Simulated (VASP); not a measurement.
**Whole or split: adsorption on rutile SnO2(110)**

Do small molecules bind whole or split on this face, and how strongly? Model: rutile SnO2(110), 1 x 2, four triple layers.

Main program and level: VASP 6.6.1; PBE with D3(BJ); plane waves and PAW (Sn_d, O), in the first sound run; inputs show where later runs differ.

### 1. The starting structure

The cell holds 48 atoms: 16 Sn and 32 O. Its edges and angles: a = 6.831 Å, b = 6.480 Å, c = 26.910 Å, α = 90.0°, β = 90.0°, γ = 90.0°. It derives from SnO2. Vacuum lies along c.

### 2. Relax the state, PBE

State “clean”: the free atoms relax, with the lowest layers held.

Level: PBE with D3(BJ); plane waves and PAW (Sn_d, O).

Contents of INCAR:

```
SYSTEM = SnO2
PREC = Normal
ENCUT = 400
EDIFF = 1E-05
NELM = 120
ISMEAR = 0
SIGMA = 0.05
LREAL = Auto
ALGO = Fast
GGA = PE
IVDW = 12
NBANDS = 246
LASPH = .TRUE.
LORBIT = 11
LWAVE = .FALSE.
LCHARG = .FALSE.
NCORE = 6
IBRION = 2
NSW = 70
ISIF = 2
EDIFFG = -0.05
POTIM = 0.4
MAXMIX = 40
IDIPOL = 3
LDIPOL = .TRUE.
DIPOL = 0.5 0.5 0.5
ISYM = 0
```

Contents of POSCAR:

```
SnO2
1.0
    6.8306515060      0.0000000000      0.0000000000
    0.0000000000      6.4800000000      0.0000000000
    0.0000000000      0.0000000000     26.9099313470
Sn O
16 32
Selective dynamics
Direct
    0.0000000000      0.0000000000      0.3096246120  F F F
    0.5000000000      0.2500000000      0.3096246120  F F F
    0.0000000000      0.5000000000      0.3096246120  F F F
    0.5000000000      0.7500000000      0.3096246120  F F F
    0.5000000000      0.0000000000      0.4365415370  F F F
    0.0000000000      0.2500000000      0.4365415370  F F F
    0.5000000000      0.5000000000      0.4365415370  F F F
    0.0000000000      0.7500000000      0.4365415370  F F F
    0.0000000000      0.0000000000      0.5634584630  T T T
    0.5000000000      0.2500000000      0.5634584630  T T T
    0.0000000000      0.5000000000      0.5634584630  T T T
    0.5000000000      0.7500000000      0.5634584630  T T T
    0.5000000000      0.0000000000      0.6903753880  T T T
    0.0000000000      0.2500000000      0.6903753880  T T T
    0.5000000000      0.5000000000      0.6903753880  T T T
    0.0000000000      0.7500000000      0.6903753880  T T T
    0.8050000000      0.2500000000      0.3096246120  F F F
    0.1950000000      0.2500000000      0.3096246120  F F F
    0.5000000000      0.0000000000      0.3591222130  F F F
    0.5000000000      0.0000000000      0.2601270110  F F F
    0.8050000000      0.7500000000      0.3096246120  F F F
    0.1950000000      0.7500000000      0.3096246120  F F F
    0.5000000000      0.5000000000      0.3591222130  F F F
    0.5000000000      0.5000000000      0.2601270110  F F F
    0.3050000000      0.2500000000      0.4365415370  F F F
    0.6950000000      0.2500000000      0.4365415370  F F F
    0.0000000000      0.0000000000      0.4860391380  F F F
    0.0000000000      0.0000000000      0.3870439360  F F F
    0.3050000000      0.7500000000      0.4365415370  F F F
    0.6950000000      0.7500000000      0.4365415370  F F F
    0.0000000000      0.5000000000      0.4860391380  F F F
    0.0000000000      0.5000000000      0.3870439360  F F F
    0.8050000000      0.2500000000      0.5634584630  T T T
    0.1950000000      0.2500000000      0.5634584630  T T T
    0.5000000000      0.0000000000      0.6129560640  T T T
    0.5000000000      0.0000000000      0.5139608620  T T T
    0.8050000000      0.7500000000      0.5634584630  T T T
    0.1950000000      0.7500000000      0.5634584630  T T T
    0.5000000000      0.5000000000      0.6129560640  T T T
    0.5000000000      0.5000000000      0.5139608620  T T T
    0.3050000000      0.2500000000      0.6903753880  T T T
    0.6950000000      0.2500000000      0.6903753880  T T T
    0.0000000000      0.0000000000      0.7398729890  T T T
    0.0000000000      0.0000000000      0.6408777870  T T T
    0.3050000000      0.7500000000      0.6903753880  T T T
    0.6950000000      0.7500000000      0.6903753880  T T T
    0.0000000000      0.5000000000      0.7398729890  T T T
    0.0000000000      0.5000000000      0.6408777870  T T T
```

Contents of KPOINTS:

```
Automatic mesh
0
Monkhorst-Pack
2 2 1
0 0 0
```

Potentials, in the order of the species: Sn_d and O (PBE family, release 64).

The run is started by

```bash
> mpirun -np 6 vasp_std
```

Output:

```text
[banner, memory and clock lines left out]
running    6 mpi-ranks, on    1 nodes
[...]
|                                                                             |
|           W    W    AA    RRRRR   N    N  II  N    N   GGGG   !!!           |
|           W    W   A  A   R    R  NN   N  II  NN   N  G    G  !!!           |
|           W    W  A    A  R    R  N N  N  II  N N  N  G       !!!           |
|           W WW W  AAAAAA  RRRRR   N  N N  II  N  N N  G  GGG   !            |
|           WW  WW  A    A  R   R   N   NN  II  N   NN  G    G                |
|           W    W  A    A  R    R  N    N  II  N    N   GGGG   !!!           |
|                                                                             |
|     For optimal performance we recommend to set                             |
|       NCORE = 2 up to number-of-cores-per-socket                            |
|     NCORE specifies how many cores store one orbital (NPAR=cpu/NCORE).      |
|     This setting can greatly improve the performance of VASP for DFT.       |
[...]
3 F= -.30084322E+03 E0= -.30084322E+03  d E =-.714585E+00
   4 F= -.30098533E+03 E0= -.30098533E+03  d E =-.142115E+00
   5 F= -.30102692E+03 E0= -.30102692E+03  d E =-.183698E+00
   6 F= -.30108447E+03 E0= -.30108447E+03  d E =-.575484E-01
[...]
WARNING in EDDRMM: call to ZHEGV failed, returncode =   6  3    179
WARNING in EDDRMM: call to ZHEGV failed, returncode =   6  3    179
   7 F= -.30109036E+03 E0= -.30109036E+03  d E =-.634454E-01
[...]
WARNING in EDDRMM: call to ZHEGV failed, returncode =   6  3    167
   8 F= -.30110241E+03 E0= -.30110241E+03  d E =-.120463E-01
   9 F= -.30110413E+03 E0= -.30110413E+03  d E =-.137693E-01
  10 F= -.30110715E+03 E0= -.30110715E+03  d E =-.301977E-02
[...]
WARNING in EDDRMM: call to ZHEGV failed, returncode =   6  3    163
  11 F= -.30110738E+03 E0= -.30110738E+03  d E =-.324646E-02
  12 F= -.30110945E+03 E0= -.30110945E+03  d E =-.207593E-02
  13 F= -.30110986E+03 E0= -.30110986E+03  d E =-.247832E-02
  14 F= -.30111124E+03 E0= -.30111124E+03  d E =-.137957E-02
 trial-energy change:   -0.001380  1 .order   -0.001305   -0.002058   -0.000553
 step:   1.1887(harm=  1.2826)  dis= 0.00729  next Energy=  -301.111312 (dE=-0.145E-02)
 reached required accuracy - stopping structural energy minimisation
```

Elapsed: 14 min, on 6 MPI ranks of Intel Xeon Platinum 8488C (Sapphire Rapids), shared host; peak memory 1.5 GiB; 61 min of CPU time.

Lines that name or quote the potential files are left out of all logs, and their timing lines are given in words.

From OUTCAR (step 2):

```text
 Edisp (eV)   -8.53356

 Edisp (eV)   -8.53211

  Total     -19.25294   -38.25648   -23.41009    -0.00001     0.00000    -0.00002
  in kB     -25.89750   -51.45954   -31.48937    -0.00001     0.00000    -0.00002
  external pressure =      -36.28 kB  Pullay stress =        0.00 kB

 POSITION                                       TOTAL-FORCE (eV/Angst)
 -----------------------------------------------------------------------------------
      0.00000      0.00000      8.33198         0.000001      0.000002      1.930249
      3.41533      1.62000      8.33198        -0.000005      0.000021     -2.252533
      0.00000      3.24000      8.33198         0.000004     -0.000002      1.930249
      3.41533      4.86000      8.33198         0.000001     -0.000022     -2.252532
      3.41533      0.00000     11.74730        -0.000000      0.000001     -0.705441
      0.00000      1.62000     11.74730        -0.000001      0.000001      0.466963
      3.41533      3.24000     11.74730         0.000000     -0.000000     -0.705440
      0.00000      4.86000     11.74730        -0.000001     -0.000001      0.466962
      6.83065      6.48000     15.18768         0.000001     -0.000002      0.030410
      3.41533      1.62000     15.07481         0.000000     -0.000005      0.015471
      6.83065      3.24000     15.18768         0.000001      0.000000      0.030402
      3.41533      4.86000     15.07481         0.000000      0.000006      0.015470
      3.41533      0.00000     18.41711        -0.000003     -0.000010      0.019982
      0.00000      1.62000     18.70940         0.000020     -0.000029     -0.002585
[...]
-----------------------------------------------------------------------------------
    total drift:                               -0.000007     -0.000002      0.081555

  FREE ENERGIE OF THE ION-ELECTRON SYSTEM (eV)
  ---------------------------------------------------
  free  energy   TOTEN  =      -301.1112369460 eV

  energy  without entropy=     -301.1112369460  energy(sigma->0) =     -301.11123695

 reached required accuracy - stopping structural energy minimisation

[... 3 further parts left out ...]
[key lines of the parts left out:]
E-fermi :  -0.1018
```

Numbers from this step:

| Quantity | Value |
| --- | --- |
| energy(sigma→0) of the program | -301.1112 eV |
| ionic steps | 14 |

(Continued in part 2 of 4.)

[Lines on the potential files, build, host, timing and source positions are cut from VASP's logs without a mark.]

[Logs are printed without paths, hosts, clocks, repeated set-up lines and the standing remarks that a program may print on its own settings, such as how far it seeks lower states.]

[Hosts, paths, dates, database ids (printed as entryN), source tags and the programs' standing remarks are cut or masked in the printed files.]

[In band tables of VASP the shares of atoms and orbitals are scaled to a sum of 1 inside the atoms' spheres.]
